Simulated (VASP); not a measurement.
OSZICAR of a VASP run on EuS (rock salt):

File OSZICAR:
```
       N       E                     dE             d eps       ncg     rms          rms(c)
DAV:   1     0.607752279100E+02    0.60775E+02   -0.50535E+03   808   0.827E+02
DAV:   2    -0.506285766714E+01   -0.65838E+02   -0.60184E+02  1172   0.254E+02
DAV:   3    -0.104233888200E+02   -0.53605E+01   -0.52944E+01  1236   0.534E+01
DAV:   4    -0.105006434498E+02   -0.77255E-01   -0.77002E-01  1112   0.586E+00
DAV:   5    -0.105034602270E+02   -0.28168E-02   -0.28163E-02  1236   0.109E+00    0.116E+01
DAV:   6    -0.105032840378E+02    0.17619E-03   -0.10527E+00  1236   0.547E+00    0.795E+00
DAV:   7    -0.105202277975E+02   -0.16944E-01   -0.13988E-01  1140   0.232E+00    0.445E+00
DAV:   8    -0.105403812327E+02   -0.20153E-01   -0.26803E-02  1000   0.123E+00    0.161E+00
DAV:   9    -0.105402858156E+02    0.95417E-04   -0.34045E-03  1112   0.476E-01    0.315E-01
DAV:  10    -0.105410659464E+02   -0.78013E-03   -0.79532E-04   964   0.201E-01    0.150E-01
DAV:  11    -0.105413244159E+02   -0.25847E-03   -0.21828E-04   996   0.118E-01    0.643E-02
DAV:  12    -0.105414303341E+02   -0.10592E-03   -0.11454E-04   916   0.801E-02    0.256E-02
DAV:  13    -0.105414325510E+02   -0.22169E-05   -0.43626E-06  1212   0.167E-02    0.680E-03
DAV:  14    -0.105414332874E+02   -0.73643E-06   -0.10968E-06   896   0.665E-03
   1 F= -.10541433E+02 E0= -.10541433E+02  d E =-.734642E-15  mag=     0.0001
```

Which electronic solver shows in the log?

It is blocked Davidson (ALGO = Normal, or the opening steps of other solvers). The INCAR had ALGO = Normal.

How was spin treated?

Collinear spin (ISPIN = 2): the summary line carries one mag value, 0.00 μB in the cell.

Can the final energy be trusted as converged?

Self-consistency was reached. It stopped with EDIFF = 1E-6, NELM = 100 (PBE GGA, plane waves, VASP's PBE PAW potentials (set 64)). The 4f electrons are frozen in the core of the lanthanide potential, so 4f levels, which can set the real gap, and their magnetism are missing. The moments were started parallel, and other spin orders were not tried in this run.

The compound is EuS in the rock salt structure. The cell was not relaxed at this level.
